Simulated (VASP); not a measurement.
The input files of a VASP run:

### KPOINTS
```
Automatic mesh
0
Gamma
5 5 5
0 0 0
```

POSCAR:
```
EuTe
1
    2.2877310000     1.3208220000     3.9154420000
   -2.2877310000     1.3208220000     3.9154420000
    0.0000000000    -2.6416450000     3.9154420000
Eu Te
1 1
Direct
  0.7624000000   0.7624000000   0.7624000000
  0.2376000000   0.2376000000   0.2376000000
```

INCAR:
```
SYSTEM = EuTe
PREC = Accurate
ENCUT = 400
EDIFF = 1E-6
NELM = 100
ALGO = Normal
LREAL = .FALSE.
LASPH = .TRUE.
ISMEAR = -1
SIGMA = 1.5
GGA = PE
LMAXMIX = 6
LWAVE = .FALSE.
LCHARG = .FALSE.
ISIF = 2
```

POTCAR, in this order: Eu_2 Te (PBE.64 set). Program: vasp_std.

The run wrote:

File standard output:
```
 POSCAR found type information on POSCAR EuTe
 POSCAR found :  2 types and       2 ions
 Reading from existing POTCAR
 Reading from existing POTCAR
 LDA part: xc-table for (Slater+PW92), standard interpolation
 POSCAR, INCAR and KPOINTS ok, starting setup
 WAVECAR not read
 entering main loop
       N       E                     dE             d eps       ncg     rms          rms(c)
DAV:   1     0.495775200705E+02    0.49578E+02   -0.50736E+03   426   0.889E+02
DAV:   2    -0.751200709078E+01   -0.57090E+02   -0.53384E+02   644   0.250E+02
DAV:   3    -0.113751284212E+02   -0.38631E+01   -0.36838E+01   690   0.485E+01
DAV:   4    -0.115345861024E+02   -0.15946E+00   -0.15035E+00   708   0.573E+00
DAV:   5    -0.115541729514E+02   -0.19587E-01   -0.19023E-01   710   0.132E+00    0.113E+01
DAV:   6    -0.115300056854E+02    0.24167E-01   -0.11489E-01   676   0.201E+00    0.640E+00
DAV:   7    -0.115245254658E+02    0.54802E-02   -0.87588E-02   697   0.204E+00    0.443E-01
DAV:   8    -0.115244780287E+02    0.47437E-04   -0.12690E-02   545   0.659E-01    0.135E-01
DAV:   9    -0.115249355758E+02   -0.45755E-03   -0.44364E-03   628   0.200E-01    0.678E-02
DAV:  10    -0.115252186401E+02   -0.28306E-03   -0.27171E-03   676   0.928E-02    0.171E-02
DAV:  11    -0.115253623343E+02   -0.14369E-03   -0.14275E-03   404   0.357E-02    0.891E-03
DAV:  12    -0.115254442214E+02   -0.81887E-04   -0.81738E-04   362   0.284E-02    0.514E-03
DAV:  13    -0.115254915860E+02   -0.47365E-04   -0.47173E-04   335   0.230E-02    0.619E-03
DAV:  14    -0.115255221546E+02   -0.30569E-04   -0.30488E-04   335   0.164E-02    0.187E-03
DAV:  15    -0.115255434218E+02   -0.21267E-04   -0.21279E-04   323   0.137E-02    0.309E-03
DAV:  16    -0.115255548677E+02   -0.11446E-04   -0.11440E-04   317   0.106E-02    0.207E-03
DAV:  17    -0.115255608939E+02   -0.60262E-05   -0.60192E-05   317   0.709E-03    0.205E-03
DAV:  18    -0.115255650682E+02   -0.41743E-05   -0.41589E-05   317   0.647E-03    0.135E-03
DAV:  19    -0.115255680738E+02   -0.30056E-05   -0.30110E-05   317   0.505E-03    0.771E-04
DAV:  20    -0.115255700836E+02   -0.20098E-05   -0.20079E-05   308   0.493E-03    0.138E-03
DAV:  21    -0.115255714046E+02   -0.13210E-05   -0.13202E-05   308   0.326E-03    0.114E-03
DAV:  22    -0.115255721875E+02   -0.78290E-06   -0.78514E-06   290   0.297E-03

 -----------------------------------------------------------------------------
|                                                                             |
|           W    W    AA    RRRRR   N    N  II  N    N   GGGG   !!!           |
|           W    W   A  A   R    R  NN   N  II  NN   N  G    G  !!!           |
|           W    W  A    A  R    R  N N  N  II  N N  N  G       !!!           |
|           W WW W  AAAAAA  RRRRR   N  N N  II  N  N N  G  GGG   !            |
|           WW  WW  A    A  R   R   N   NN  II  N   NN  G    G                |
|           W    W  A    A  R    R  N    N  II  N    N   GGGG   !!!           |
|                                                                             |
|     Your highest band is occupied at some k-points! Unless you are          |
|     performing a calculation for an insulator or semiconductor, without     |
|     unoccupied bands, you have included TOO FEW BANDS!! Please increase     |
|     the parameter NBANDS in file INCAR to ensure that the highest band      |
|     is unoccupied at all k-points. It is always recommended to include      |
|     a few unoccupied bands to accelerate the convergence of                 |
|     molecular-dynamics runs (even for insulators or semiconductors),        |
|     since the presence of unoccupied bands improves wavefunction            |
|     prediction and helps to suppress 'band-crossings'.                      |
|                                                                             |
 -----------------------------------------------------------------------------

   1 F= -.11525572E+02 E0= -.77856633E+01  d E =-.747982E+01
```

**OUTCAR**
```
------------------------ aborting loop because EDIFF is reached ----------------------------------------
  FORCE on cell =-STRESS in cart. coord.  units (eV):
  Direction    XX          YY          ZZ          XY          YZ          ZX
  --------------------------------------------------------------------------------------
  Total        1.9481755      1.9481762      1.7504035     -0.0000000     -0.0000001      0.0000000
  in kB       43.9700802     43.9700951     39.5063893     -0.0000000     -0.0000034      0.0000000
  external PRESSURE =      42.4821882 kB  Pullay stress =       0.0000000 kB
  volume of cell :       70.99
      direct lattice vectors                 reciprocal lattice vectors
     2.287731000  1.320822000  3.915442000     0.218557164  0.126184016  0.085133013
    -2.287731000  1.320822000  3.915442000    -0.218557164  0.126184016  0.085133013
     0.000000000 -2.641645000  3.915442000     0.000000000 -0.252368032  0.085132981
 POSITION                                       TOTAL-FORCE (eV/Angst)
 -----------------------------------------------------------------------------------
      0.00000     -0.00000      8.95540         0.000000      0.000000     -0.744716
      0.00000     -0.00000      2.79093         0.000000     -0.000000      0.744716
 -----------------------------------------------------------------------------------
    total drift:                               -0.000000      0.000001      0.000114
  FREE ENERGIE OF THE ION-ELECTRON SYSTEM (eV)
  ---------------------------------------------------
  free  energy   TOTEN  =       -11.5255721875 eV

  energy  without entropy=       -4.0457544827  energy(sigma->0) =       -7.78566334
```
(Selected blocks of OUTCAR.)

**Question.** From input and log, find the fault in this run and mend it.

**Answer.** The cause: SIGMA is far too large. The run ends without an error. Against the sound run, the energy per atom (σ→0) rises by 0.365 eV/atom; the pressure increases by 3.73 GPa; the largest force falls by 0.017 eV/Å; the band gap goes up by 0.47 eV. To mend it, set ISMEAR = 0, set SIGMA = 0.05.

The mended run (PBE GGA, plane waves, VASP's PBE PAW potentials (set 64)) converges, and its OSZICAR ends with
```
   1 F= -.85148278E+01 E0= -.85148278E+01  d E =-.113776E-16
```

The structure was generated: EuTe was put into the alpha-GeTe type (R3m), which need not be its known phase. The cell was not relaxed at this level. VASP's warning that the highest band is occupied comes from the wide smearing: the mended run has the same number of bands and doesn't give it. The 4f electrons are frozen in the core of the lanthanide potential, so 4f levels, which can set the real gap, and their magnetism are missing.
